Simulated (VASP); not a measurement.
Given:

```yaml
crystal:
  lattice:
    - [0.00000, 2.86000, 2.86000]
    - [2.86000, 0.00000, 2.86000]
    - [2.86000, 2.86000, 0.00000]
  atoms:
    - { symbol: Li, position: [0.25000, 0.25000, 0.25000] }
    - { symbol: Li, position: [0.75000, 0.75000, 0.75000] }
    - { symbol: S, position: [0.00000, 0.00000, 0.00000] }
```

The numbers are results of G0W0 on PBE orbitals, VASP's PBE PAW potentials (set 64) (plane waves; VASP 6.6.1), not measurements. Settings: PREC = Normal, 500 eV cut-off, 4×4×4 Γ-centred mesh, Gaussian smearing of 0.010 eV, potentials Li_sv_GW S_GW.

The mesh is coarse and the basis finite, so the quasiparticle values are not converged.

NBANDS = 192, ENCUTGW = 180 eV, NOMEGA = 64. The PBE levels (eV) that the step starts from are:

```tsv
state	KS energy	filling
k1 (0.00, 0.00, 0.00), band 3	-9.97	2
k1 (0.00, 0.00, 0.00), band 4	1.02	2
k1 (0.00, 0.00, 0.00), band 5	1.02	2
k1 (0.00, 0.00, 0.00), band 6	1.02	2
k1 (0.00, 0.00, 0.00), band 7	5.23	0
k1 (0.00, 0.00, 0.00), band 8	7.23	0
k1 (0.00, 0.00, 0.00), band 9	7.23	0
k1 (0.00, 0.00, 0.00), band 10	7.23	0
k4 (0.25, 0.25, 0.00), band 3	-9.71	2
k4 (0.25, 0.25, 0.00), band 4	-0.29	2
k4 (0.25, 0.25, 0.00), band 5	0.23	2
k4 (0.25, 0.25, 0.00), band 6	0.23	2
k4 (0.25, 0.25, 0.00), band 7	5.80	0
k4 (0.25, 0.25, 0.00), band 8	7.63	0
k4 (0.25, 0.25, 0.00), band 9	8.94	0
k4 (0.25, 0.25, 0.00), band 10	8.94	0
k6 (-0.25, 0.25, 0.00), band 3	-9.56	2
k6 (-0.25, 0.25, 0.00), band 4	-1.21	2
k6 (-0.25, 0.25, 0.00), band 5	-0.33	2
k6 (-0.25, 0.25, 0.00), band 6	0.49	2
k6 (-0.25, 0.25, 0.00), band 7	7.10	0
k6 (-0.25, 0.25, 0.00), band 8	7.76	0
k6 (-0.25, 0.25, 0.00), band 9	9.30	0
k6 (-0.25, 0.25, 0.00), band 10	9.33	0
```

Q: Give the quasiparticle energies and renormalisation factors Z.

A: 
```csv
state,QP energy (eV),Z
"k1 (0.00, 0.00, 0.00), band 3",-11.09,0.72
"k1 (0.00, 0.00, 0.00), band 4",-0.27,0.77
"k1 (0.00, 0.00, 0.00), band 5",-0.27,0.77
"k1 (0.00, 0.00, 0.00), band 6",-0.27,0.77
"k1 (0.00, 0.00, 0.00), band 7",5.65,0.80
"k1 (0.00, 0.00, 0.00), band 8",8.00,0.80
"k1 (0.00, 0.00, 0.00), band 9",8.00,0.80
"k1 (0.00, 0.00, 0.00), band 10",8.00,0.80
"k4 (0.25, 0.25, 0.00), band 3",-10.75,0.71
"k4 (0.25, 0.25, 0.00), band 4",-1.71,0.76
"k4 (0.25, 0.25, 0.00), band 5",-1.12,0.76
"k4 (0.25, 0.25, 0.00), band 6",-1.12,0.76
"k4 (0.25, 0.25, 0.00), band 7",6.25,0.80
"k4 (0.25, 0.25, 0.00), band 8",8.37,0.80
"k4 (0.25, 0.25, 0.00), band 9",9.74,0.78
"k4 (0.25, 0.25, 0.00), band 10",9.74,0.78
"k6 (-0.25, 0.25, 0.00), band 3",-10.57,0.71
"k6 (-0.25, 0.25, 0.00), band 4",-2.68,0.75
"k6 (-0.25, 0.25, 0.00), band 5",-1.74,0.76
"k6 (-0.25, 0.25, 0.00), band 6",-0.84,0.76
"k6 (-0.25, 0.25, 0.00), band 7",7.69,0.79
"k6 (-0.25, 0.25, 0.00), band 8",8.31,0.78
"k6 (-0.25, 0.25, 0.00), band 9",10.11,0.79
"k6 (-0.25, 0.25, 0.00), band 10",9.97,0.78
```
On the mesh the gap opens from 3.39 to 5.07 eV.

The compound is Li2S in the antifluorite structure. The cell was not relaxed at this level. The k-mesh is coarse (spacing up to 0.48 per Å, 2π included), so the numbers may not be converged in it.
